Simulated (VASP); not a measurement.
Output of a VASP run:

File OSZICAR:
```
       N       E                     dE             d eps       ncg     rms          rms(c)
DAV:   1     0.172162043604E+03    0.17216E+03   -0.11883E+04  1600   0.137E+03
DAV:   2    -0.115961715411E+02   -0.18376E+03   -0.18180E+03  2104   0.304E+02
DAV:   3    -0.208431209615E+02   -0.92469E+01   -0.91148E+01  2736   0.634E+01
DAV:   4    -0.210427953694E+02   -0.19967E+00   -0.19964E+00  2216   0.842E+00
DAV:   5    -0.210474578597E+02   -0.46625E-02   -0.46624E-02  2464   0.927E-01    0.139E+01
DAV:   6    -0.195918901238E+02    0.14556E+01   -0.74088E+00  1920   0.142E+01    0.573E+00
DAV:   7    -0.195278217203E+02    0.64068E-01   -0.51996E-01  2008   0.427E+00    0.270E+00
DAV:   8    -0.195265935419E+02    0.12282E-02   -0.10125E-01  2256   0.202E+00    0.552E-01
DAV:   9    -0.195277548737E+02   -0.11613E-02   -0.11102E-02  1992   0.836E-01    0.218E-01
DAV:  10    -0.195280073448E+02   -0.25247E-03   -0.76394E-04  2552   0.242E-01    0.817E-02
DAV:  11    -0.195279851239E+02    0.22221E-04   -0.27546E-05  1992   0.391E-02    0.254E-02
DAV:  12    -0.195279978778E+02   -0.12754E-04   -0.24188E-05  2008   0.390E-02    0.651E-03
DAV:  13    -0.195279984054E+02   -0.52763E-06   -0.11784E-06  2216   0.769E-03    0.264E-03
DAV:  14    -0.195279984182E+02   -0.12837E-07   -0.48960E-07  1976   0.449E-03
   1 F= -.20742565E+02 E0= -.20742668E+02  d E =-.207426E+02
       N       E                     dE             d eps       ncg     rms          rms(c)
DAV:   1    -0.195280531794E+02   -0.54774E-04   -0.26215E-03  1640   0.421E-01    0.336E-02
DAV:   2    -0.195280236075E+02    0.29572E-04   -0.16694E-04  1984   0.755E-02    0.175E-02
DAV:   3    -0.195280189877E+02    0.46198E-05   -0.17069E-05  2056   0.284E-02    0.944E-03
DAV:   4    -0.195280177573E+02    0.12304E-05   -0.35865E-06  2136   0.142E-02    0.325E-03
DAV:   5    -0.195280177894E+02   -0.32025E-07   -0.24797E-07  1616   0.353E-03
   2 F= -.20742592E+02 E0= -.20742697E+02  d E =-.275130E-04
```

### OUTCAR
```
------------------------ aborting loop because EDIFF is reached ----------------------------------------
 Edisp (eV)   -1.21457
  FORCE on cell =-STRESS in cart. coord.  units (eV):
  Direction    XX          YY          ZZ          XY          YZ          ZX
  --------------------------------------------------------------------------------------
  Total      -0.01758    -0.01758    -0.03062     0.00000    -0.00000     0.00000
  in kB      -0.38526    -0.38526    -0.67113     0.00000    -0.00000     0.00000
  external pressure =       -0.48 kB  Pullay stress =        0.00 kB
  volume of cell :       73.11
      direct lattice vectors                 reciprocal lattice vectors
     1.869594393 -3.238232700 -0.000000000     0.267437687 -0.154405210 -0.000000000
     1.869594393  3.238232700  0.000000000     0.267437687  0.154405210  0.000000000
     0.000000000 -0.000000000  6.037636777     0.000000000 -0.000000000  0.165627718
  FREE ENERGIE OF THE ION-ELECTRON SYSTEM (eV)
  ---------------------------------------------------
  free  energy   TOTEN  =       -20.7425922677 eV

  energy  without entropy=      -20.7429057353  energy(sigma->0) =      -20.74269676

 reached required accuracy - stopping structural energy minimisation
```
(Selected blocks of OUTCAR.)

POSCAR:
```
ZrSe2
1
    1.8691219073    -3.2374143310     0.0000000000
    1.8691219073     3.2374143310     0.0000000000
    0.0000000000     0.0000000000     6.0406896080
Zr Se
1 2
Direct
  0.0000000000   1.0000000000   0.0000000000
  0.3333330000   0.6666670000   0.2648936141
  0.6666670000   0.3333330000   0.7351063859
```

Problem. Write an INCAR and KPOINTS that could have produced this output.

Solution. This is not unique; one that fits is the input of the run itself, PBE GGA with D3 dispersion (Becke-Johnson damping), plane waves, VASP's PBE PAW potentials (set 64).

**KPOINTS**
```
Automatic mesh
0
Gamma
9 9 5
0 0 0
```

INCAR:
```
ALGO = Normal
EDIFF = 1E-7
EDIFFG = -0.01
ENCUT = 520
GGA = PE
IBRION = 2
ISIF = 4
ISMEAR = 1
IVDW = 12
LASPH = T
LCHARG = F
LMAXMIX = 4
LREAL = F
LWAVE = F
NELM = 100
NSW = 30
PREC = Accurate
SIGMA = 0.1
SYSTEM = ZrSe2
```

POTCAR, in this order: Zr_sv Se (PBE.64 set). Program: vasp_std.

The compound is ZrSe2 in the 1T layered structure. This run relaxes it. Symmetry was kept, so distortions that lower it aren't found.
